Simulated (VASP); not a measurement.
All values below come from PBE GGA, VASP's PBE PAW potentials (set 64) (plane waves; VASP).

A VASP calculation is set up with these files.

**INCAR**
```
SYSTEM = PbO
PREC = Accurate
ENCUT = 600
EDIFF = 1E-7
NELM = 100
ALGO = Normal
LREAL = .FALSE.
LASPH = .TRUE.
ISMEAR = 0
SIGMA = 0.05
GGA = PE
LMAXMIX = 4
LWAVE = .FALSE.
LCHARG = .FALSE.
ISIF = 2
```

**KPOINTS**
```
K-points
0
gamma
 6 6 4
```

### POSCAR
```
PbO
4.0567070
  0.9999874446   0.0000000000   0.0049999372
  0.0000000000   0.9999874446   0.0000000000
  0.0067198307   0.0000000000   1.3439661344
Pb O
2 2
Direct
  0.5000000000   0.0000000000   0.7814729638
  1.0000000000   0.5000000000   0.2185270362
  0.5000000000   0.5000000000   0.0000000000
  0.0000000000   0.0000000000   0.0000000000
```

POTCAR, in this order: Pb_d O (PBE.64 set). Program: vasp_std.

Without a dispersion term in the relaxation, distances and binding between the weakly bound layers, chains or molecules are unreliable, and so is what depends on them.

### Question
Estimate the energy per atom (σ→0), largest force.

### Answer

```json
{
 "energy per atom (σ→0)": "-5.380 eV/atom",
 "largest_force": "0.058 eV/Å"
}
```

File OSZICAR:
```
...
DAV:  11    -0.215192309288E+02   -0.14020E-03   -0.45533E-03  4584   0.515E-01    0.106E-01
DAV:  12    -0.215191065914E+02    0.12434E-03   -0.51245E-04  3832   0.255E-01    0.585E-02
DAV:  13    -0.215190794411E+02    0.27150E-04   -0.32424E-04  4176   0.147E-01    0.924E-03
DAV:  14    -0.215190791886E+02    0.25248E-06   -0.33449E-05  3864   0.573E-02    0.282E-03
DAV:  15    -0.215190791170E+02    0.71613E-07   -0.38771E-06  3688   0.270E-02    0.190E-03
DAV:  16    -0.215190797620E+02   -0.64495E-06   -0.98725E-07  3520   0.120E-02    0.157E-03
DAV:  17    -0.215190796626E+02    0.99370E-07   -0.16709E-07  1952   0.472E-03
   1 F= -.21519080E+02 E0= -.21519080E+02  d E =-.320765E-12
```

The compound is PbO in the litharge structure. This cell was strained or had an atom moved on purpose.
